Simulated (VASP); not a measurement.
# A VASP study of SmY (LDA): structure first, properties next

What structure does SmY take at this level, and what are its properties? The steps: first try, relaxing cell and atoms (LDA), second relaxation, single point with fields (LDA), bands along the symmetry lines (LDA), total and projected DOS (LDA), core-level energies (LDA) and bands along the symmetry lines (LDA + SOC). The cell is invented: it takes the structure of a Materials Project entry for Sm (space group 139 there), with some of its atoms replaced by other elements, volume scaled by an estimate. It may not be a known or stable phase. Left out of this account: 1 further run (relaxation: a spoilt try).

Main program and level: VASP 6.6.1; LDA, spin-polarised from a ferromagnetic start (one magnetic atom a cell); plane waves and PAW (Sm, Y_sv), in the first sound run; inputs show where later runs differ.

## Step 1: The structure

Before any relaxation, the start is as follows. Symmetry: P4/mmm, No. 123, tetragonal system. Conventional cell: a = 3.607 Å, b = 3.607 Å, c = 5.083 Å, α = 90.00°, β = 90.00°, γ = 90.00°. Sm has 8 Y at 3.60 Å and 4 Sm at 3.61 Å nearest. Nearest to Y lie 8 Sm at 3.60 Å and 4 Y at 3.61 Å. It derives from Sm. it takes the structure of a Materials Project entry for Sm (space group 139 there), with some of its atoms replaced by other elements, volume scaled by an estimate. Farther neighbours are not listed.

Coordinates:

```xyz
2
Lattice="3.6069 0.0000 0.0000 0.0000 3.6069 0.0000 0.0000 0.0000 5.0829" Properties=species:S:1:pos:R:3 pbc="T T T"
Sm    1.8034    1.8034    2.5414
Y     0.0000    0.0000    0.0000
```

## Step 2: First try

This run is made with a changed input; what comes of it follows.

INCAR reads:

```
SYSTEM = SmY
PREC = Accurate
ENCUT = 450
EDIFF = 1E-06
NELM = 66
ISMEAR = 1
SIGMA = 0.2
LREAL = .FALSE.
ALGO = Normal
GGA = CA
ISPIN = 2
MAGMOM = 5 0
LMAXMIX = 6
LORBIT = 11
LWAVE = .FALSE.
LCHARG = .FALSE.
IBRION = 2
NSW = 2
ISIF = 3
EDIFFG = -0.01
```

POSCAR reads:

```
SmY
1.0
    3.6068590000      0.0000000000      0.0000000000
    0.0000000000      3.6068590000      0.0000000000
    0.0000000000      0.0000000000      5.0828720000
Sm Y
1 1
Direct
    0.5000000000      0.5000000000      0.5000000000
    0.0000000000      0.0000000000      0.0000000000
```

KPOINTS reads:

```
Automatic mesh
0
Gamma
5 5 4
0 0 0
```

Potentials, in the order of the species: Sm and Y_sv (PBE family, release 64).

Run with:

```
> mpirun -np 1 vasp_std
```

The program printed:

```text
[banner, memory and clock lines left out]
running    1 mpi-ranks, on    1 nodes
[...]
|                                                                             |
|               ----> ADVICE to this user running VASP <----                  |
|                                                                             |
|     You enforced a specific xc type in the INCAR file but a different       |
|     [... a line on the potential file left out ...]
|     I HOPE YOU KNOW WHAT YOU ARE DOING!                                     |
|                                                                             |

 LDA part: xc-table for (Slater(with rela. corr.)+CA(PZ))
 , standard interpolation
 POSCAR, INCAR and KPOINTS ok, starting setup
[...]
entering main loop
       N       E                     dE             d eps       ncg     rms          rms(c)
DAV:   1     0.168997328035E+03    0.16900E+03   -0.10307E+04  1772   0.433E+03
DAV:   2     0.116984045816E+02   -0.15730E+03   -0.14868E+03  1976   0.401E+02
DAV:   3    -0.123997227883E+02   -0.24098E+02   -0.23052E+02  2440   0.136E+02
DAV:   4    -0.151538928362E+02   -0.27542E+01   -0.26445E+01  2844   0.353E+01
[...]
DAV:  20    -0.163378665124E+02    0.25403E-04   -0.52816E-05  2692   0.160E-01    0.488E+00
DAV:  21    -0.163378665461E+02   -0.33710E-07   -0.13397E-05  2280   0.654E-02    0.491E+00
DAV:  22    -0.163378660542E+02    0.49189E-06   -0.20400E-06  1728   0.191E-02
   1 F= -.16337866E+02 E0= -.16336705E+02  d E =-.163379E+02  mag=     6.4665
[...]
N       E                     dE             d eps       ncg     rms          rms(c)
DAV:   1    -0.349338649809E+02   -0.18596E+02   -0.85872E+01  2688   0.124E+02    0.855E+01
DAV:   2    -0.230427665290E+03   -0.19549E+03   -0.16158E+03  1992   0.370E+02    0.212E+03
DAV:   3    -0.254641384424E+03   -0.24214E+02   -0.20332E+02  2276   0.122E+02    0.221E+03
DAV:   4    -0.249369996854E+03    0.52714E+01   -0.11228E+01  1972   0.271E+01    0.244E+03
[...]
DAV:  61    -0.164035796513E+02   -0.62205E-04   -0.52056E-05  2704   0.128E-01    0.205E-01
DAV:  62    -0.164035357504E+02    0.43901E-04   -0.59628E-05  2496   0.162E-01    0.171E-02
DAV:  63    -0.164035364027E+02   -0.65228E-06   -0.49098E-06  1856   0.144E-02
   2 F= -.16403536E+02 E0= -.16403153E+02  d E =-.656703E-01  mag=    -6.3393
 trial-energy change:   -0.065670  1 .order   -0.059522   -0.096728   -0.022316
 step:   1.1887(harm=  1.2999)  dis= 0.00000  next Energy=   -16.405683 (dE=-0.678E-01)
```

Elapsed: 3.2 min, on 1 MPI rank of Intel Xeon 6975P-C (Granite Rapids), shared host; peak memory 0.22 GiB.

The logs omit lines about the potential files and the build; timing stands in the text.

From OUTCAR (step 2):

```text
 spin component 1
 k-point     1 :       0.0000    0.0000    0.0000
  band No.  band energies     occupation
    ...
      7     -13.8286      1.00000
      8     -13.8286      1.00000
      9      -0.9786      1.00000
     10       1.5814      1.00000
     11       2.4628      1.00000
     12       5.4978     -0.00000
     13       5.4978     -0.00000
     14       5.6288     -0.00000
     15       6.1295     -0.00000
     16       6.2785     -0.00000
    ...

 k-point     2 :       0.2000    0.0000    0.0000
  band No.  band energies     occupation
    ...
      7     -14.1551      1.00000
      8     -13.8034      1.00000
      9      -0.2119      1.00000
     10       2.1655      1.00000
     11       2.9975      1.02542
     12       4.6984     -0.00000
     13       5.5516     -0.00000
     14       5.7178     -0.00000
     15       5.8505     -0.00000
     16       6.4157     -0.00000
    ...

  Total       -0.3487856     -0.3487856     -0.0563255      0.0000000     -0.0000000      0.0000000
  in kB       -9.1930623     -9.1930623     -1.4845902      0.0000000     -0.0000000      0.0000000
  external PRESSURE =      -6.6235716 kB  Pullay stress =       0.0000000 kB

 POSITION                                       TOTAL-FORCE (eV/Angst)
 -----------------------------------------------------------------------------------
      1.74904      1.74904      2.48382         0.000000     -0.000000      0.000000
      0.00000      0.00000      0.00000         0.000000      0.000000      0.000000
 -----------------------------------------------------------------------------------
    total drift:                                0.000000      0.000000      0.000000

  FREE ENERGIE OF THE ION-ELECTRON SYSTEM (eV)
  ---------------------------------------------------
  free  energy   TOTEN  =       -16.4035364027 eV

  energy  without entropy=      -16.4023857749  energy(sigma->0) =      -16.40315286

 magnetization (x)
# of ion       s       p       d       f       tot
--------------------------------------------------
    1        0.001   0.048  -0.152  -5.462  -5.564
    2       -0.001  -0.069  -0.127  -0.004  -0.200
--------------------------------------------------
tot          0.001  -0.020  -0.279  -5.466  -5.764

[... 24 further parts left out ...]
[key lines of the parts left out:]
E-fermi :   3.1981
```

The relaxation used up its NSW steps before forces and stress met EDIFFG.

The fault in the input: too few ionic steps (NSW = "2"). Raise NSW.

## Step 3: Relaxing cell and atoms (LDA)

The start need not lie at this functional's minimum. ISIF = 3 frees volume, shape and positions, and EDIFFG sets the threshold on forces and stress at which the search stops.

Changes to INCAR since step 2:

```diff
@@ -4,3 +4,3 @@
 EDIFF = 1E-06
-NELM = 66
+NELM = 100
 ISMEAR = 1
@@ -17,3 +17,3 @@
 IBRION = 2
-NSW = 2
+NSW = 60
 ISIF = 3
```

POSCAR is that of step 2.

KPOINTS is that of step 2.

Run with:

```
> mpirun -np 1 vasp_std
```

The program printed:

```text
[banner, memory and clock lines left out]
running    1 mpi-ranks, on    1 nodes
 distrk:  each k-point on    1 cores,    1 groups
 distr:  one band on    1 cores,    1 groups

 POSCAR found type information on POSCAR SmY
 POSCAR found :  2 types and       2 ions
 [... a notice as in an earlier step ...]

 LDA part: xc-table for (Slater(with rela. corr.)+CA(PZ))
 , standard interpolation
 POSCAR, INCAR and KPOINTS ok, starting setup
 FFT: planning ... GRIDC
 FFT: planning ... GRID_SOFT
 FFT: planning ... GRID
 WAVECAR not read
 entering main loop
       N       E                     dE             d eps       ncg     rms          rms(c)
[... 22 cycles as in an earlier step ...]
   1 F= -.16337866E+02 E0= -.16336705E+02  d E =-.163379E+02  mag=     6.4665
 curvature:   0.00 expect dE= 0.000E+00 dE for cont linesearch  0.000E+00
 trial: gam= 0.00000 g(F)=  0.000E+00 g(S)=  0.967E-01 ort = 0.000E+00 (trialstep = 0.100E+01)
 search vector abs. value=  0.967E-01
 bond charge predicted
       N       E                     dE             d eps       ncg     rms          rms(c)
[... 63 cycles as in an earlier step ...]
   2 F= -.16403536E+02 E0= -.16403153E+02  d E =-.656703E-01  mag=    -6.3393
[... from here on, the cycles between the ionic steps are left out ...]
   3 F= -.16406582E+02 E0= -.16406277E+02  d E =-.687164E-01  mag=    -6.3203
   4 F= -.16406100E+02 E0= -.16405822E+02  d E =-.682335E-01  mag=    -6.3222
   5 F= -.16406381E+02 E0= -.16406125E+02  d E =-.685146E-01  mag=    -6.3209
   6 F= -.16407592E+02 E0= -.16407257E+02  d E =-.121114E-02  mag=    -6.3194
   7 F= -.16408959E+02 E0= -.16408400E+02  d E =-.257879E-02  mag=    -6.3194
   8 F= -.16409148E+02 E0= -.16408301E+02  d E =-.276711E-02  mag=    -6.3262
   9 F= -.16409478E+02 E0= -.16408765E+02  d E =-.309709E-02  mag=    -6.3220
  10 F= -.16409638E+02 E0= -.16408924E+02  d E =-.159797E-03  mag=    -6.3113
 trial-energy change:   -0.000160  1 .order    0.000490   -0.000974    0.001954
 step:   1.1017(harm=  0.5731)  dis= 0.00000  next Energy=   -16.409959 (dE=-0.482E-03)
 bond charge predicted
       N       E                     dE             d eps       ncg     rms          rms(c)
DAV:   1    -0.164576520344E+02   -0.48015E-01   -0.10239E-01  2620   0.543E+00    0.579E+00
DAV:   2    -0.221508148532E+02   -0.56932E+01   -0.15091E+01  2144   0.580E+01    0.692E+01
DAV:   3    -0.162794882062E+02    0.58713E+01   -0.14723E+01  2108   0.409E+01    0.278E+01
DAV:   4    -0.164193816590E+02   -0.13989E+00   -0.12838E+00  2460   0.389E+00    0.382E+00
DAV:   5    -0.164092393237E+02    0.10142E-01   -0.73309E-02  2764   0.318E+00    0.762E-01
DAV:   6    -0.164103438561E+02   -0.11045E-02   -0.13277E-02  2668   0.148E+00    0.870E-01
DAV:   7    -0.164098226368E+02    0.52122E-03   -0.24154E-03  2708   0.458E-01    0.688E-01
DAV:   8    -0.164097721813E+02    0.50455E-04   -0.20879E-04  2672   0.113E-01    0.651E-01
DAV:   9    -0.164097643630E+02    0.78183E-05   -0.55374E-05  2564   0.112E-01    0.636E-01
DAV:  10    -0.164097478318E+02    0.16531E-04   -0.41950E-05  2564   0.142E-01    0.631E-01
DAV:  11    -0.164097823933E+02   -0.34562E-04   -0.53433E-05  2660   0.113E-01    0.636E-01
DAV:  12    -0.164097549341E+02    0.27459E-04   -0.77223E-05  2260   0.219E-01    0.638E-01
DAV:  13    -0.164097536193E+02    0.13149E-05   -0.18776E-05  2648   0.606E-02    0.657E-01
DAV:  14    -0.164097540020E+02   -0.38270E-06   -0.31220E-06  1740   0.186E-02
  11 F= -.16409754E+02 E0= -.16409044E+02  d E =-.276278E-03  mag=    -6.3126
 curvature:  -0.23 expect dE=-0.251E-06 dE for cont linesearch -0.108E-06
 trial: gam=-0.02805 g(F)=  0.781E-63 g(S)=  0.111E-05 ort = 0.164E-04 (trialstep = 0.160E+01)
 search vector abs. value=  0.630E-06
 reached required accuracy - stopping structural energy minimisation
```

Wall time 7.3 min (1 MPI rank); peak memory 0.22 GiB.

From OUTCAR (step 3):

```text
The static configuration has the point symmetry D_4h.

 Found     18 irreducible k-points:

   NELECT =      27.0000    total number of electrons

 E-fermi :   3.3118

 spin component 1
 k-point     1 :       0.0000    0.0000    0.0000
  band No.  band energies     occupation
    ...
      7     -13.6498      1.00000
      8     -13.6498      1.00000
      9      -0.8803      1.00000
     10       1.6401      1.00000
     11       2.5801      1.00000
     12       5.5806     -0.00000
     13       5.7402     -0.00000
     14       5.7402     -0.00000
     15       6.2046     -0.00000
     16       6.3715     -0.00000
    ...

 k-point     2 :       0.2000    0.0000    0.0000
  band No.  band energies     occupation
    ...
      7     -14.0272      1.00000
      8     -13.6198      1.00000
      9      -0.0823      1.00000
     10       2.2604      1.00000
     11       3.1622      0.97543
     12       4.8254     -0.00000
     13       5.5869     -0.00000
     14       5.8777     -0.00000
     15       5.9558     -0.00000
     16       6.5446     -0.00000
    ...

 k-point     3 :       0.4000    0.0000    0.0000
  band No.  band energies     occupation
    ...
      6     -14.5805      1.00000
      7     -14.0692      1.00000
      8     -13.5707      1.00000
      9       1.7141      1.00000
     10       3.1747      0.95464
     11       3.7447     -0.00453
     12       4.0682     -0.00000
     13       4.3972     -0.00000
     14       5.1693     -0.00000
     15       5.9984     -0.00000
    ...

 k-point     4 :       0.2000    0.2000    0.0000
  band No.  band energies     occupation
    ...
      6     -14.0672      1.00000
      7     -14.0103      1.00000
      8     -13.9562      1.00000
      9       0.6122      1.00000
     10       2.7821      1.00058
     11       3.7154     -0.00754
     12       4.1424     -0.00000
     13       4.7734     -0.00000
     14       5.8385     -0.00000
     15       6.2221     -0.00000
    ...

  Total       -0.0006898     -0.0006898     -0.0067010      0.0000000      0.0000000      0.0000000
  in kB       -0.0186124     -0.0186124     -0.1808004      0.0000000      0.0000000      0.0000000
  external PRESSURE =      -0.0726751 kB  Pullay stress =       0.0000000 kB

  energy-cutoff  :      450.00
  volume of cell :       59.38
      direct lattice vectors                 reciprocal lattice vectors
     3.435229720  0.000000000  0.000000000     0.291101347  0.000000000  0.000000000
     0.000000000  3.435229720  0.000000000     0.000000000  0.291101347 -0.000000000
     0.000000000  0.000000000  5.032008841     0.000000000 -0.000000000  0.198727791

 POSITION                                       TOTAL-FORCE (eV/Angst)
 -----------------------------------------------------------------------------------
      1.71761      1.71761      2.51600         0.000000      0.000000      0.000000
      0.00000      0.00000      5.03201         0.000000     -0.000000      0.000000
 -----------------------------------------------------------------------------------
    total drift:                                0.000000      0.000000      0.000000

  FREE ENERGIE OF THE ION-ELECTRON SYSTEM (eV)
  ---------------------------------------------------
  free  energy   TOTEN  =       -16.4097540020 eV

  energy  without entropy=      -16.4076239156  energy(sigma->0) =      -16.40904397

 reached required accuracy - stopping structural energy minimisation

 total charge
# of ion       s       p       d       f       tot
--------------------------------------------------
    1        2.079   5.544   0.555   5.474  13.652
    2        2.322   6.197   1.066   0.011   9.597
--------------------------------------------------
tot          4.401  11.741   1.621   5.485  23.248

 magnetization (x)
# of ion       s       p       d       f       tot
--------------------------------------------------
    1        0.000   0.048  -0.155  -5.456  -5.562
    2       -0.000  -0.068  -0.118  -0.004  -0.191
--------------------------------------------------
tot          0.000  -0.020  -0.273  -5.460  -5.753

[... 7 parts as in an earlier step ...]

[... 9 further parts left out ...]
```

The cell holds one magnetic atom, so no antiferromagnetic order fits into it. The k-mesh is coarse for a metal. Without U or exact exchange the f electrons of Sm come out too delocalised, which can shrink the cell and pin f bands at the Fermi level. The PAW data sets were made with PBE, a small mismatch for LDA. After so large a change of volume the plane waves of the start cell no longer fit, so the final stress carries a basis-set error. The run keeps the 16 symmetry operations of its start, so it cannot find a distortion of lower symmetry.

The steps of the relaxation:

```
step  energy less that of the first step (eV)  largest force (eV/Å)  pressure (GPa)  volume (Å³)
   1                                   0.0000                0.0000           -2.78        66.13
   2                                  -0.0657                0.0000           -0.66        60.79
   3                                  -0.0687                0.0000            0.30        59.81
   4                                  -0.0682                0.0000           -0.42        60.07
   5                                  -0.0685                0.0000           -0.22        59.93
   6                                  -0.0697                0.0000           -0.19        59.91
   7                                  -0.0711                0.0000           -0.21        59.86
   8                                  -0.0713                0.0000           -0.21        59.75
   9                                  -0.0716                0.0000           -0.24        59.80
  10                                  -0.0718                0.0000            0.48        59.15
  11                                  -0.0719                0.0000           -0.01        59.38
```

```
conventional cell, symmetrised  before  after   change
                         a (Å)   3.607  3.435   -4.8 %
                         b (Å)   3.607  3.435   -4.8 %
                         c (Å)   5.083  5.032   -1.0 %
              volume (Å³/atom)   33.06  29.69  -10.2 %
```

The relaxed structure:

```
Sm Y
1.0
     3.43523    0.00000    0.00000
     0.00000    3.43523    0.00000
     0.00000    0.00000    5.03201
Sm Y
1 1
Direct
  0.50000 0.50000 0.50000
  0.00000 0.00000 0.00000
```

This step gave:

```yaml
electrons: 27
bands: 20
irreducible_k_points: 18
symmetry_operations: 16
free_energy_toten: -16.41 eV
energy_at_zero_smearing: -16.41 eV
fermi_energy: 3.312 eV
pressure: -0.007268 GPa
moment_of_the_cell_from_the_last_line_of_the_log: -6.313 μB
metallic: yes
scf_cycles_over_all_ionic_steps: 223
```

Spin moment in the PAW sphere by atom:

| atom | spin moment in the PAW sphere (μB) |
| --- | --- |
| Sm1 | -5.56 |
| Y2 | -0.19 |

It ends with forces that vanish by symmetry and a pressure of -0.01 GPa.

(Continued in part 2 of 5.)

[Lines on the potential files, build, host, timing and source positions are cut from VASP's logs without a mark.]

[Logs are printed without paths, hosts, clocks, repeated set-up lines and the standing remarks that a program may print on its own settings, such as how far it seeks lower states.]

[Hosts, paths, dates, database ids (printed as entryN), source tags and the programs' standing remarks are cut or masked in the printed files.]

[A measured line is paired with the nearest computed mode of its activity, which favours agreement.]

[In band tables of VASP the shares of atoms and orbitals are scaled to a sum of 1 inside the atoms' spheres.]
